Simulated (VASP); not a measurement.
Here is the system:

```
MgS
1.0
    0.00000     2.84633     2.84633
    2.84633     0.00000     2.84633
    2.84633     2.84633     0.00000
Mg S
1 1
Direct
  0.00000   0.00000   0.00000
  0.75000   0.75000   0.75000
```

The numbers are results of PBE GGA, VASP's PBE PAW potentials (set 64) (plane waves; VASP), not measurements. Settings: 400 eV cut-off, Gaussian smearing of 0.050 eV, potentials Mg S.

### Question
What does the run give for the band gap (along the path) with the smallest direct gap where there is one?

### Answer

```json
{
 "band gap (along the path)": "3.38 eV",
 "smallest direct gap (along the path)": "3.38 eV"
}
```

Only differences to runs with the same potentials and settings are physical.

The structure comes from a computed database's MgS entry (F-43m); how it stands against other phases isn't given here. It was relaxed first.
